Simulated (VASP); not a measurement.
Calculation: RPBE GGA, VASP's PBE PAW potentials (set 64) (plane waves; VASP).

VASP input:

File POSCAR:
```
Rb
1
   -2.9288856817     2.9288856817     2.9288856817
    2.9288856817    -2.9288856817     2.9288856817
    2.9288856817     2.9288856817    -2.9288856817
Rb
1
Direct
  0.0000000000   0.0000000000   0.0000000000
```

File KPOINTS:
```
k-points along high-symmetry lines
15
Line-mode
Reciprocal
  0.000000   0.000000   0.000000 ! GAMMA
  0.500000  -0.500000   0.500000 ! H

  0.500000  -0.500000   0.500000 ! H
  0.000000  -0.000000   0.500000 ! N

  0.000000  -0.000000   0.500000 ! N
  0.000000   0.000000   0.000000 ! GAMMA

  0.000000   0.000000   0.000000 ! GAMMA
  0.250000   0.250000   0.250000 ! P

  0.250000   0.250000   0.250000 ! P
  0.500000  -0.500000   0.500000 ! H

  0.250000   0.250000   0.250000 ! P
  0.000000  -0.000000   0.500000 ! N
```

### INCAR
```
ALGO = Normal
EDIFF = 1E-7
ENCUT = 520
GGA = RP
ICHARG = 11
ISMEAR = 0
LASPH = .True.
LCHARG = .False.
LMAXMIX = 4
LORBIT = 11
LREAL = .False.
LWAVE = .False.
NELM = 100
PREC = Accurate
SIGMA = 0.05
SYSTEM = Rb
```

POTCAR, in this order: Rb_sv (PBE.64 set). Program: vasp_std. Read from the step before: CHGCAR.

Output of the run:

### OUTCAR
```
 ion  position               nearest neighbor table
   1  0.000  0.000  0.000-
  LATTYP: Found a body centered cubic cell.
 ALAT       =     5.8577713634
 Subroutine PRICEL returns:
 Original cell was already a primitive cell.
 Subroutine GETGRP returns: Found 48 space group operations
The static configuration has the point symmetry O_h .
The dynamic configuration has the point symmetry O_h .
 Subroutine INISYM returns: Found 48 space group operations
   k-points           NKPTS =     90   k-points in BZ     NKDIM =     90   number of bands    NBANDS=      8
   number of dos      NEDOS =    301   number of ions     NIONS =      1
   total plane-waves  NPLWV =  64000
   dimension x,y,z NGX =    40 NGY =   40 NGZ =   40
   dimension x,y,z NGXF=    80 NGYF=   80 NGZF=   80
   ions per type =               1
   PREC   = accura    normal or accurate (medium, high low for compatibility)
   ISTART =      0    job   : 0-new  1-cont  2-samecut
   ICHARG =     11    charge: 1-file 2-atom 10-const
   ISPIN  =      1    spin polarized calculation?
   LNONCOLLINEAR =      F non collinear calculations
   LSORBIT =      F    spin-orbit coupling
   INIWAV =      1    electr: 0-lowe 1-rand  2-diag
   ENCUT  =  520.0 eV  38.22 Ry    6.18 a.u.   9.43  9.43  9.43*2*pi/ulx,y,z
   NELM   =    100;   NELMIN=  2; NELMDL= -5     # of ELM steps
   EDIFF  = 0.1E-06   stopping-criterion for ELM
   LREAL  =      F    real-space projection
   NLSPLINE    = F    spline interpolate recip. space projectors
   LMAXMIX     =    4 max onsite mixed and CHGCAR
   VOSKOWN=      0    Vosko Wilk Nusair interpolation
   EDIFFG = 0.1E-05   stopping-criterion for IOM
   NSW    =      0    number of steps for IOM
   NBLOCK =      1;   KBLOCK =      1    inner block; outer block
   IBRION =     -1    ionic relax: 0-MD 1-quasi-New 2-CG
   NFREE  =      0    steps in history (QN), initial steepest desc. (CG)
   ISIF   =      2    stress and relaxation
   ISYM   =      2    0-nonsym 1-usesym 2-fastsym
   TEIN   =    0.0    initial temperature
   TEBEG  =    0.0;   TEEND  =   0.0 temperature during run
   SMASS  =  -3.00    Nose mass-parameter (am)
   PSTRESS=    0.0 pullay stress
   NELECT =       9.0000    total number of electrons
   EFERMI =   0.00;   METHOD = LEGACY
   ISMEAR =     0;   SIGMA  =   0.05  broadening in eV -4-tet -1-fermi 0-gaus
   IALGO  =     38    algorithm
   LDIAG  =      T    sub-space diagonalisation (order eigenvalues)
   IMIX   =      4    mixing-type and parameters
     AMIX     =   0.40;   BMIX     =  1.00
     AMIX_MAG =   1.60;   BMIX_MAG =  1.00
     AMIN     =   0.10
   GGA     = RP    functional components
   VOSKOWN =     0    Vosko Wilk Nusair interpolation
   LHFCALC =     F    Hartree Fock is set to
   LHFONE  =     F    Hartree Fock one center treatment
   AEXX    =    0.0000 exact exchange contribution
   IVDW    =     0    specifies the selected vdW correction
   LEPSILON=     F    determine dielectric tensor
   LRPA    =     F    only Hartree local field effects (RPA)
  energy-cutoff  :      520.00
  volume of cell :      100.50
      direct lattice vectors                 reciprocal lattice vectors
    -2.928885682  2.928885682  2.928885682     0.000000000  0.170713389  0.170713389
     2.928885682 -2.928885682  2.928885682     0.170713389  0.000000000  0.170713389
     2.928885682  2.928885682 -2.928885682     0.170713389  0.170713389  0.000000000
 k-point     1 :   0.0000 0.0000 0.0000  plane waves:    2731
 k-point     2 :   0.0357-0.0357 0.0357  plane waves:    2719
 k-point     3 :   0.0714-0.0714 0.0714  plane waves:    2707
 k-point     4 :   0.1071-0.1071 0.1071  plane waves:    2727
 k-point     5 :   0.1429-0.1429 0.1429  plane waves:    2707
 k-point     6 :   0.1786-0.1786 0.1786  plane waves:    2695
 k-point     7 :   0.2143-0.2143 0.2143  plane waves:    2711
 k-point     8 :   0.2500-0.2500 0.2500  plane waves:    2703
 k-point     9 :   0.2857-0.2857 0.2857  plane waves:    2699
 k-point    10 :   0.3214-0.3214 0.3214  plane waves:    2703
 k-point    11 :   0.3571-0.3571 0.3571  plane waves:    2695
...
```

### OSZICAR
```
       N       E                     dE             d eps       ncg     rms          rms(c)
DAV:   1     0.499313861712E+02    0.49931E+02   -0.33093E+03  1440   0.807E+02
DAV:   2     0.192280838237E+01   -0.48009E+02   -0.46898E+02  1616   0.140E+02
DAV:   3    -0.839800149350E+00   -0.27626E+01   -0.27571E+01  1864   0.393E+01
DAV:   4    -0.937650590462E+00   -0.97850E-01   -0.97640E-01  2328   0.592E+00
DAV:   5    -0.938620050147E+00   -0.96946E-03   -0.96946E-03  2080   0.476E-01
DAV:   6    -0.938628743213E+00   -0.86931E-05   -0.86931E-05  2352   0.325E-02
DAV:   7    -0.938628765504E+00   -0.22290E-07   -0.22290E-07  2136   0.197E-03
   1 F= -.93862877E+00 E0= -.93814240E+00  d E =-.972721E-03
```

File OUTCAR:
```
 val. band max:        0.3218228585   @ k =   0.0714   0.0714   0.4286

 cond. band min:       0.3338707482   @ k =   0.1071  -0.1071   0.5000



 k-point     1 :       0.0000    0.0000    0.0000
  band No.  band energies     occupation
      1     -29.0847      2.00000
      2     -13.1450      2.00000
      3     -13.1450      2.00000
      4     -13.1450      2.00000
      5      -1.9059      2.00000
      6       3.5603      0.00000
      7       3.5603      0.00000
      8       3.5603      0.00000

 k-point     2 :       0.0357   -0.0357    0.0357
  band No.  band energies     occupation
      1     -29.0846      2.00000
      2     -13.1461      2.00000
      3     -13.1456      2.00000
      4     -13.1456      2.00000
      5      -1.8783      2.00000
      6       3.5228      0.00000
      7       3.5228      0.00000
      8       3.5779      0.00000

 k-point     3 :       0.0714   -0.0714    0.0714
  band No.  band energies     occupation
      1     -29.0844      2.00000
      2     -13.1493      2.00000
      3     -13.1473      2.00000
      4     -13.1473      2.00000
      5      -1.7963      2.00000
      6       3.4246      0.00000
      7       3.4246      0.00000
      8       3.6304      0.00000

 k-point     4 :       0.1071   -0.1071    0.1071
  band No.  band energies     occupation
      1     -29.0841      2.00000
      2     -13.1541      2.00000
      3     -13.1500      2.00000
      4     -13.1500      2.00000
      5      -1.6610      2.00000
      6       3.2954      0.00000
      7       3.2954      0.00000
      8       3.5997      0.00000

 k-point     5 :       0.1429   -0.1429    0.1429
  band No.  band energies     occupation
      1     -29.0838      2.00000
      2     -13.1601      2.00000
      3     -13.1535      2.00000
      4     -13.1535      2.00000
      5      -1.4751      2.00000
      6       3.1621      0.00000
      7       3.1621      0.00000
      8       3.2225      0.00000
...
```

The density is held fixed in this step and the k-points lie only along lines, so its total energy and stress have no physical meaning. Rb is a metal: band 5 crosses the Fermi level, and the small separation between "val. band max" and "cond. band min" comes from the finite set of k-points and is no band gap.

The compound is Rb in the bcc structure. It was relaxed first, which changed the volume by +11 %.
